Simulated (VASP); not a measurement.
Here is a VASP 6.6.1 calculation.

Contents of INCAR:

```
SYSTEM = EuSb
  PREC = Accurate
  ENCUT = 520
  EDIFF = 1E-6
  ISMEAR = 0
  SIGMA = 0.05
  LREAL = .False.
  LASPH = .True.
  NELM = 150
  ALGO = Normal
  ISIF = 2
  LWAVE = .False.
  LCHARG = .False.
  ISPIN = 2
  MAGMOM = 7.19 0
  LORBIT = 11
  LMAXMIX = 6
  GGA = PS
  NBANDS = 22
```

KPOINTS

```
regular mesh
0
Gamma
  8 8 8
  0 0 0
```

File POSCAR:

```
EuSb
1.0
    0.0000000000      3.5362350962      3.5362350962
    3.5362350962      0.0000000000      3.5362350962
    3.5362350962      3.5362350962      0.0000000000
Eu Sb
1 1
Direct
    0.0000000000      0.0000000000      0.0000000000
    0.2500000000      0.2500000000      0.2500000000
```

Potentials or basis: VASP PAW PBE potentials, release 64 (Eu, Sb).

Run with:

```console
$ cat potpaw_PBE.64/Eu/POTCAR potpaw_PBE.64/Sb/POTCAR > POTCAR
$ mpirun -np 1 vasp_std > vasp.out
```

Q: Predict the band gap on the k mesh.

A: None (metal or under the smearing width).

Q: Predict the net moment.

A: 6.00 μB per cell.

Q: What does it give for the pressure?

A: 0.5 GPa.

Caveat: the PAW data sets were made with another functional, which shifts forces and pressure a little; spin-orbit coupling is left out, which moves the levels of the heavy elements; a cell with one magnetic atom can't hold antiferromagnetic order, which such compounds often take; without U or exact exchange the f levels are misplaced, which can close gaps and shift moments and volumes. The state reached can hang on the start; a lower one may exist.

The PBEsol single point behind this (2 atoms in its input) took 3.5 min (wall time) on one MPI rank of Intel Xeon Platinum 8488C (Sapphire Rapids). The host was shared with other jobs, which can slow a run.
